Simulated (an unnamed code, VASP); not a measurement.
# C (graphene bilayer, AB): VASP beside the unnamed code

Aim: how closely do two programs agree when they are given the same cell, functional and k mesh? The structure shown is the start of the unnamed-code relaxation below; VASP solves that cell, so the two are compared at the walk's first step.

Method: plane waves, with VASP 6.6.1 beside it; PBE with D3(BJ), in the unnamed code.

## (1) The structure

The cell holds 4 atoms: 4 C. Cell: a = 2.467 Å, b = 2.467 Å, c = 37.750 Å, α = 90.0°, β = 90.0°, γ = 120.0°. Vacuum lies along c.

## (2) the unnamed code: relaxation, PBE with D3(BJ)

The unnamed code runs on its default PAW (the set named soft_2) files.

The two programs are compared at the cell with which this relaxation starts, whose forces are those of its first step.

File input.yaml:

```yaml
crystal:
  lattice:
    - [2.467, 0.0, 0.0]
    - [-1.2335, 2.1364846711, 0.0]
    - [0.0, 0.0, 37.750000002]
  atoms:
    - { symbol: C, position: [0.6666666667, 0.3333333333, 0.455629139] }
    - { symbol: C, position: [0.3333333333, 0.6666666667, 0.455629139] }
    - { symbol: C, position: [0.0, 0.0, 0.544370861] }
    - { symbol: C, position: [0.6666666667, 0.3333333333, 0.544370861] }
  periodic: [true, true, false]
kpoints:
  mp_grid: { grid: [18, 18, 1] }
hamiltonian:
  xc: pbe
  dispersion: d3bj
scf:
  occupations: { method: fermi_dirac, width: 0.05 }
  convergence: { dr2_threshold: 1.0e-09 }
relax:
  f_tol: 0.004
  max_steps: 90
  cell: {}
output:
  write_potential: true
  write_density: true
  volumetric_format: npy
```

The run is started by

```bash
dft run input.yaml --threads 4 --pin off --max-ram 8192MiB --backend cpu --events-out ev --progress --plain --runs-dir out
```

Numbers of over 12 decimals in the logs are rounded to 6 here.

The program printed:

```text
Warning: relax.cell: scf.convergence.dr2_threshold = 1e-9 eV is looser than the 2.24438552741e-10 eV advised for a relaxation that steers and ends on the stress (1e-10 eV for each atom of the cell: 4, times the square of relax.cell.stress_2d_tol = 0.05 N/m over 13.4 Å (the atoms' height at the walk's start and 5 Å past either face), 3.745e-2 GPa, over a crystal's default 0.05). What an SCF threshold leaves in a stress goes as its square root, and in the free energy as the threshold itself, and one threshold admits the most on a small cell: [figures from the program's tests cut] Set scf.convergence.dr2_threshold to 2.24438552741e-10 eV or tighter. [rest of the remark cut]
Engine: dft, x86_64-unknown-linux-gnu
Pseudopotentials: kind: paw
Pseudopotential: C, paw, valence charge 4, recommended cutoff 420 eV (normal), C.paw
Functional definition: PBE
  parameter kappa = 0.804
  parameter beta = 0.066725
  exchange = pbe_x(kappa = kappa, mu = beta*pi^2/3)
  correlation = pbe_c(beta = beta)
Crystal: 4 atoms, lattice volume = 198.969 Å³
Basis set: ecut = 420 eV, 3769 PW (Γ), exchange–correlation on 36×36×512 points (8 copies of the dense FFT grid, shifted against one another)
Bands: 12, of which v1, the nominal top of the filled ones, is band 8 counted from 1 (7 counted from 0)
Symmetry: 12 space group operations
Space group: P-3m1 (ITA 164), of the structure as read, at distance tolerance 5.8e-5 Å
k-points: 37 of 324
Non-local potential: C, projectors of the file, l = 0: 2, l = 1: 2, l = 2: 1
PAW form: soft (Blöchl's): semilocal exchange-correlation on the pseudo side does not see the compensation charge
PAW one-centre angular grid: C, 110 points (default); XC on 64 Gauss nodes
Initial density: superposition of atomic densities (neutral atoms: chi_scale 0, normalization atom), corrected by the library's trained network
Initial wavefunctions: pseudopotential atomic-orbital guess
Functional: x = pbe(κ = 0.804, μ = 0.219515), c = pbe(β = 0.066725)
SCF iter   1: F=—  HF=-1004.220839 eV  |F-HF|=—  |Δ(HF+E_count)|=         —  Δρ=1.46e-3  dr2=5.51e-3  ethr=1.77e-3  ⟨swp⟩=11.1  Hψ=4241  notcnv=0
preconditioner: auto → LDOS  [metal: Δε(μ)=0.354 eV  Ē_g=14.887 eV  σ=0.050 eV  W_gap=0.50  n_scr=20 (ndim 8)  ℏωp=10.5 eV  f_vac=0.799  D(μ)=0.12/eV (n_scr^D=4)  β→1.0]
SCF iter   2: F=—  HF=-1004.222151 eV  |F-HF|=—  |Δ(HF+E_count)|=   1.31e-3  Δρ=7.59e-4  dr2=4.59e-3  ethr=3.45e-5  ⟨swp⟩=4.7  Hψ=1619  notcnv=0
SCF iter   3: F=—  HF=-1004.220836 eV  |F-HF|=—  |Δ(HF+E_count)|=   1.32e-3  Δρ=2.56e-4  dr2=4.55e-4  ethr=2.87e-5  ⟨swp⟩=3.6  Hψ=962  notcnv=0
SCF iter   4: F=—  HF=-1004.220761 eV  |F-HF|=—  |Δ(HF+E_count)|=   7.42e-5  Δρ=6.18e-5  dr2=7.03e-6  ethr=2.85e-6  ⟨swp⟩=3.3  Hψ=905  notcnv=0
SCF iter   5: F=—  HF=-1004.220757 eV  |F-HF|=—  |Δ(HF+E_count)|=   4.70e-6  Δρ=8.78e-6  dr2=1.83e-7  ethr=4.40e-8  ⟨swp⟩=3.2  Hψ=1051  notcnv=0
SCF iter   6: F=—  HF=-1004.220780 eV  |F-HF|=—  |Δ(HF+E_count)|=   2.31e-5  Δρ=4.49e-6  dr2=3.73e-8  ethr=1.14e-9  ⟨swp⟩=3.0  Hψ=892  notcnv=0
SCF iter   7: F=-1004.220780 eV  HF=-1004.220780 eV  |F-HF|=9.38e-9  |Δ(HF+E_count)|=   2.43e-9  Δρ=9.49e-7  dr2=7.22e-10  ethr=6.25e-12  ⟨swp⟩=9.4  Hψ=3601  notcnv=0
SCF 1 converged in 7 iterations: F = -1004.220780 eV  dr2 = 7.22e-10
  greatest PAW one-centre occupation: 0.672 electrons in one spin orbital (limit 2), on the C atom at site 3 (counted from 0), in its partial waves of l = 0
relax step   1: F+E_penalty+E_count = -1004.22077983 eV  Δ(F+E_penalty+E_count) = +0.000e0 eV  max|allowed force component| = 1.745e-2 eV/Å  Δτ_max = 0.0000 Å  P = -0.603 N/m  Ω = 198.969 Å³  fix = [c, alpha, beta]  reactions: c -0.000 N/m  (7 SCF iters, accepted)
[...]
relax step   3: F+E_penalty+E_count = -1004.22142840 eV  Δ(F+E_penalty+E_count) = -6.486e-4 eV  max|allowed force component| = 3.261e-3 eV/Å  Δτ_max = 0.0322 Å  P = -0.081 N/m  Ω = 198.741 Å³  energy of the carried Pulay correction = +1.298e-4 eV  fix = [c, alpha, beta]  reactions: c -0.000 N/m  (8 SCF iters, accepted)
[...]
relax step   4: F+E_penalty+E_count = -1004.22147573 eV  Δ(F+E_penalty+E_count) = -4.733e-5 eV  max|allowed force component| = 5.135e-4 eV/Å  Δτ_max = 0.0058 Å  P = -0.005 N/m  Ω = 198.705 Å³  energy of the carried Pulay correction = +1.505e-4 eV  fix = [c, alpha, beta]  reactions: c -0.000 N/m  (7 SCF iters, accepted)
[...]
relax step   5: F+E_penalty+E_count = -1004.22129779 eV  Δ(F+E_penalty+E_count) = +1.779e-4 eV  max|allowed force component| = 5.074e-4 eV/Å  Δτ_max = 0.0000 Å  P = -0.010 N/m  Ω = 198.705 Å³  fix = [c, alpha, beta]  reactions: c -0.000 N/m  stress off target by 1.04e-2 N/m on what of the cell is left free  SCF on the basis re-selected at this cell (its energy is not comparable with the rows above)  (3 SCF iters)
basis re-selected at this cell: Δ(F+E_penalty+E_count) = +1.779e-4 eV, ΔP = -0.005 N/m vs the last step (what re-selecting the basis moved, of the pressure what is left beyond the Pulay correction that the steps carried, after the strain that the cell walked since its last selection, with what the two solves' SCF thresholds leave and, on support functions, any second-order correction that the steps lacked; it is no m [...]
WARN: The output density's exchange-correlation potential varies sharply where the density is thin. Do not read a vacuum level from v_tot or v_xc, or from such a field of the output density. On a cell that repeats whose density bears no net charge and no dipole along the vacuum's axis use v_es (v_loc + v_h of the components); under efield.dipole_correction with no amplitude use v_es + v_field, which holds any externa [...]
SCF converged after 3 iterations
Free energy (F): -1004.221298 eV
Harris-Foulkes:  -1004.221298 eV  (|F-HF|=1.74e-10)
Internal energy: -1004.220424 eV  (E = F + TS)
E sigma→0 (E₀):  -1004.220861 eV
Entropy (-TS):   -0.000874 eV (-0.218 meV/atom)
Fermi energy:    -4.274900 eV
--- Per-component energies (eV) ---
  E_band       = -214.609965
  E_kinetic    = 363.521980
  E_local      = -33242.425797  (includes V_loc(G=0)·N_el)
  E_nonlocal   = 109.190494
  E_hartree    = 16409.981846
  E_xc         = -191.956581
  E_vxc        = -237.651357  (∫ρ·V_xc dr)
  E_paw        = -397.372364  (= ΣΔE_a)
  E_vpaw       = -27.209775  (= ΣTr[D̂ρ^β])
  E_aug_tail   = 0.000030  (compensation charges beyond the density's cutoff)
  E_ewald      = 15945.314106
  E_disp       = -0.474137  (pairwise vdW)
  E_smearing   = -0.000874  (= −TS)
  E_closure    = 0.000000  (closes the sum)
  Σ components = -1004.221298   (vs F -1004.221298, Δ=0.00e0)
--- Forces (eV/Å), atoms counted from 1 ---
  atom   1  C      0.00000000     0.00000000    -0.00009934
  atom   2  C      0.00000000    -0.00000000     0.00050736
  atom   3  C      0.00000000     0.00000000    -0.00050736
  atom   4  C     -0.00000000    -0.00000000     0.00009934
  max |Σ_I F_I| component: 7.40e-17 eV/Å
--- 2D stress c σ (N/m, compression-positive) ---
       -0.010438      -0.000000      -0.000000
       -0.000000      -0.010438      -0.000000
       -0.000000      -0.000000      -0.000000
  P = ½ c Tr σ = -0.0104 N/m
--- Band table (eV; the first three rows and the last of 37) ---
  k-point 0: bands = [... 4 lower, -7.3087, -7.3087, -7.3011, -7.3011, -0.8509, -0.4943, 0.2073, 0.2652]
  k-point 1: bands = [... 4 lower, -7.6086, -7.5975, -7.4666, -7.4565, -0.7527, -0.3948, 0.3087, 0.3667]
  k-point 2: bands = [... 4 lower, -8.4311, -8.4125, -7.8849, -7.8709, -0.4583, -0.0963, 0.6127, 0.6710]
  k-point 36: bands = [... 4 lower, -14.8329, -14.8329, -4.5772, -4.2750, -4.2750, -3.9561, 6.3055, 6.3055]
  the weakly bound empty levels are not read free of the cell's end (no_gap_told)
--- Relaxed structure (4 steps of the walk, 3 accepted, 1 SCFs on fresh bases) ---
  F+E_penalty+E_count = -1004.22129779 eV   max|allowed force component| = 5.074e-4 eV/Å   (the final SCF, on the basis selected at the relaxed cell)
  cell:  # Å, volume = 198.7051 Å³
    - [2.465362, 0.0, 0]
    - [-1.232681, 2.135066, 0]
    - [0, 0, 37.750000002]
  atoms:
    - { symbol: C, position: [0.666667, 0.333333, 0.454944] }
    - { symbol: C, position: [0.333333, 0.666667, 0.454931] }
    - { symbol: C, position: [3.104054064321922e-18, 1.3877787809430047e-17, 0.545069] }
    - { symbol: C, position: [0.666667, 0.333333, 0.545056] }
```

The job ended after 24 s (4 threads of Intel Xeon at 2.50GHz (Skylake/Cascade Lake), shared host; peak memory 0.54 GiB).

## (3) VASP: single point, PBE with D3(BJ), start cell

The same cell, functional, mesh and smearing now go to VASP, with its own data sets.

Lines of VASP's logs that name or quote its potential files are left out.

File INCAR:

```
SYSTEM = C
PREC = Accurate
ENCUT = 520
EDIFF = 1E-06
NELM = 120
ISMEAR = -1
SIGMA = 0.05
LREAL = .FALSE.
ALGO = Normal
GGA = PE
IVDW = 12
NBANDS = 14
LORBIT = 11
LWAVE = .FALSE.
LCHARG = .FALSE.
ISIF = 2
LDIPOL = .TRUE.
IDIPOL = 3
DIPOL = 0.5 0.5 0.5
LVHAR = .TRUE.
LASPH = .TRUE.
GGA_COMPAT = .FALSE.
NELMDL = -8
```

File POSCAR:

```
C
1.0
    2.4670000000      0.0000000000      0.0000000000
   -1.2335000000      2.1364850000      0.0000000000
    0.0000000000      0.0000000000     37.7500000000
C
4
Direct
    0.6666667447      0.3333334894      0.4556291391
    0.3333334114      0.6666668227      0.4556291391
    0.0000000780      0.0000001561      0.5443708609
    0.6666667447      0.3333334894      0.5443708609
```

File KPOINTS:

```
Automatic mesh
0
Gamma
18 18 1
0 0 0
```

The projector-augmented-wave data sets are C (PBE family, release 64).

The run is started by

```bash
mpirun -np 1 vasp_std
```

The program printed:

```text
[banner, memory and clock lines left out]
running    1 mpi-ranks, on    1 nodes
 distrk:  each k-point on    1 cores,    1 groups
 distr:  one band on    1 cores,    1 groups

 POSCAR found type information on POSCAR C
 POSCAR found :  1 types and       4 ions
 LDA part: xc-table for (Slater+PW92), standard interpolation
 POSCAR, INCAR and KPOINTS ok, starting setup
 FFT: planning ... GRIDC
 FFT: planning ... GRID_SOFT
 FFT: planning ... GRID
 WAVECAR not read
 entering main loop
       N       E                     dE             d eps       ncg     rms          rms(c)
DAV:   1     0.113602117571E+03    0.11360E+03   -0.62762E+03  1156   0.831E+02
DAV:   2    -0.235701299600E+02   -0.13717E+03   -0.11873E+03  1628   0.172E+02
DAV:   3    -0.389687343229E+02   -0.15399E+02   -0.14895E+02  1332   0.707E+01
DAV:   4    -0.393050824436E+02   -0.33635E+00   -0.33448E+00  1378   0.135E+01
DAV:   5    -0.393140956220E+02   -0.90132E-02   -0.90055E-02  1328   0.211E+00
DAV:   6    -0.393144345108E+02   -0.33889E-03   -0.33873E-03  1512   0.403E-01
DAV:   7    -0.393144414414E+02   -0.69305E-05   -0.69303E-05  1396   0.522E-02
DAV:   8    -0.393144416497E+02   -0.20831E-06   -0.20723E-06  1262   0.836E-03    0.890E+00
DAV:   9    -0.375140912479E+02    0.18004E+01   -0.15545E+00  1294   0.783E+00    0.523E+00
DAV:  10    -0.368823022850E+02    0.63179E+00   -0.20751E+00  1402   0.902E+00    0.135E+00
DAV:  11    -0.368767576267E+02    0.55447E-02   -0.89456E-02  1436   0.182E+00    0.130E-01
DAV:  12    -0.368759301323E+02    0.82749E-03   -0.34236E-03  1402   0.375E-01    0.869E-02
DAV:  13    -0.368735098738E+02    0.24203E-02   -0.17967E-03  1368   0.237E-01    0.552E-02
DAV:  14    -0.368732319827E+02    0.27789E-03   -0.30885E-04  1360   0.110E-01    0.285E-02
[...]
DAV:  18    -0.368744733150E+02   -0.25054E-03   -0.14958E-05  1168   0.154E-02    0.270E-03
DAV:  19    -0.368745508877E+02   -0.77573E-04   -0.26366E-06  1276   0.723E-03    0.211E-03
DAV:  20    -0.368745844268E+02   -0.33539E-04   -0.11361E-06  1200   0.468E-03    0.127E-03
DAV:  21    -0.368745951082E+02   -0.10681E-04   -0.23607E-07   902   0.195E-03    0.679E-04
DAV:  22    -0.368746054679E+02   -0.10360E-04   -0.18794E-07   878   0.158E-03    0.389E-04
DAV:  23    -0.368746071570E+02   -0.16890E-05   -0.19963E-08  1046   0.722E-04    0.121E-04
DAV:  24    -0.368746085523E+02   -0.13953E-05   -0.53870E-09   884   0.362E-04    0.692E-05
DAV:  25    -0.368746087856E+02   -0.23325E-06   -0.98964E-10  1010   0.197E-04
   1 F= -.37353730E+02 E0= -.37353297E+02  d E =-.866602E-03
```

OUTCAR, selected parts (step 3):

```text
ion  position               nearest neighbor table
   1  0.667  0.333  0.456-   2 1.42   2 1.42   2 1.42
   2  0.333  0.667  0.456-   1 1.42   1 1.42   1 1.42
   3  0.000  0.000  0.544-   4 1.42   4 1.42   4 1.42
   4  0.667  0.333  0.544-   3 1.42   3 1.42   3 1.42

  LATTYP: Found a hexagonal cell.
 ALAT       =     2.4670000000
 C/A-ratio  =    15.3019862181

 Subroutine GETGRP returns: Found 12 space group operations
 (whereof  6 operations were pure point group operations)

The static configuration has the point symmetry C_3v.
 The point group associated with its full space group is D_3d.

 Found     37 irreducible k-points:

   k-points           NKPTS =     37   k-points in BZ     NKDIM =     37   number of bands    NBANDS=     14

   dimension x,y,z NGX =    18 NGY =   18 NGZ =  288
   dimension x,y,z NGXF=    36 NGYF=   36 NGZF=  576

   ENCUT  =  520.0 eV  38.22 Ry    6.18 a.u.   4.59  4.59 70.19*2*pi/ulx,y,z

   NELECT =      16.0000    total number of electrons

 k-points in reciprocal lattice and weights: Automatic mesh
   0.00000000  0.00000000  0.00000000       0.003
   0.05555556  0.00000000  0.00000000       0.019
   0.11111111  0.00000000  0.00000000       0.019
   0.16666667  0.00000000  0.00000000       0.019
   0.22222222  0.00000000  0.00000000       0.019
   0.27777778  0.00000000  0.00000000       0.019
   0.33333333  0.00000000  0.00000000       0.019
   0.38888889  0.00000000  0.00000000       0.019
   0.44444444  0.00000000  0.00000000       0.019
[...]
0.33333333  0.27777778  0.00000000       0.037
   0.33333333  0.33333333  0.00000000       0.006

 dipolmoment           0.000000      0.000000      0.000000 electrons x Angstroem

 average (electrostatic) potential at core
       1 -58.1266       2 -58.1094       3 -58.1094       4 -58.1266

 E-fermi :  -2.6925

 k-point     1 :       0.0000    0.0000    0.0000
  band No.  band energies     occupation
    ...
      4      -9.7846      2.00000
      5      -5.7228      2.00000
      6      -5.7228      2.00000
      7      -5.7134      2.00000
      8      -5.7134      2.00000
      9       0.7557      0.00000
     10       1.1084      0.00000
     11       1.5865      0.00000
     12       1.7590      0.00000
     13       1.9627      0.00000
    ...

 k-point     2 :       0.0556    0.0000    0.0000
  band No.  band energies     occupation
    ...
      4      -9.6992      2.00000
      5      -6.0224      2.00000
      6      -6.0091      2.00000
      7      -5.8803      2.00000
      8      -5.8682      2.00000
      9       0.8537      0.00000
     10       1.2078      0.00000
     11       1.6881      0.00000
     12       1.8605      0.00000
     13       2.0638      0.00000
    ...

 k-point     3 :       0.1111    0.0000    0.0000
  band No.  band energies     occupation
    ...
      4      -9.4439      2.00000
      5      -6.8441      2.00000
      6      -6.8221      2.00000
      7      -6.2974      2.00000
      8      -6.2807      2.00000
      9       1.1479      0.00000
     10       1.5058      0.00000
     11       1.9930      0.00000
     12       2.1648      0.00000
     13       2.3673      0.00000
    ...

 Edisp (eV)   -0.47912

  Total      -0.04402    -0.04402     0.03604     0.00000     0.00000     0.00000
  in kB      -0.35448    -0.35449     0.29021     0.00000     0.00000     0.00000
  external pressure =       -0.14 kB  Pullay stress =        0.00 kB

  energy-cutoff  :      520.00
  volume of cell :      198.97
      direct lattice vectors                 reciprocal lattice vectors
     2.467000000  0.000000000  0.000000000     0.405350628  0.234029258  0.000000000
    -1.233500000  2.136485000  0.000000000     0.000000000  0.468058517  0.000000000
     0.000000000  0.000000000 37.750000000     0.000000000  0.000000000  0.026490066

 POSITION                                       TOTAL-FORCE (eV/Angst)
 -----------------------------------------------------------------------------------
      1.23350      0.71216     17.20000        -0.000000     -0.000000      0.000546
      0.00000      1.42432     17.20000        -0.000000     -0.000000     -0.017726
     -0.00000      0.00000     20.55000         0.000000     -0.000000      0.017726
      1.23350      0.71216     20.55000         0.000000      0.000000     -0.000546
 -----------------------------------------------------------------------------------
    total drift:                               -0.000000     -0.000249      0.000015

  FREE ENERGIE OF THE ION-ELECTRON SYSTEM (eV)
  ---------------------------------------------------
  free  energy   TOTEN  =       -37.3537300160 eV

  energy  without entropy=      -37.3528634143  energy(sigma->0) =      -37.35329672

 vacuum level on the upper side and lower side of the slab         1.594         1.594

 total charge
# of ion       s       p       d       tot
------------------------------------------
    1        0.863   1.784   0.000   2.647
    2        0.862   1.786   0.000   2.649
    3        0.862   1.786   0.000   2.649
    4        0.863   1.784   0.000   2.647
--------------------------------------------------
tot          3.450   7.142   0.000  10.592

[... 3 further parts left out ...]
```

Dispersion corrections of this kind ignore metallic screening and tend to overbind metals.

## (4) Side by side

Known differences besides the potentials themselves: the unnamed code cuts the interaction across the vacuum, VASP repeats the sheet with a dipole correction (LDIPOL); the cutoff is 420 eV in the unnamed code and 520 eV in VASP. Total energies have different zeros and are not compared.

Where the cell holds vacuum, a pressure given here is an average over it and none of the material.

## (5) Summary of results

```
r.m.s. force difference (single point, PBE with D3(BJ), start cell) : 0.16 meV/Å
```

**Reading.** The r.m.s. force difference is 0.16 meV/Å (single point, PBE with D3(BJ), start cell), within the 12 meV/Å picked in this series as the mark of a large difference. 1 further pair of this series is not shown here. Such differences can come from data sets, numerical settings and the points named under the comparisons, not from the functional's error against experiment.

[Lines on the potential files, build, host, timing and source positions are cut from VASP's logs without a mark.]

[Logs are printed without paths, hosts, clocks, repeated set-up lines and the standing remarks that a program may print on its own settings, such as how far it seeks lower states.]

[Hosts, paths, dates, database ids (printed as entryN), source tags and the programs' standing remarks are cut or masked in the printed files.]

[VASP runs that did not converge can be left out without a line of their own.]
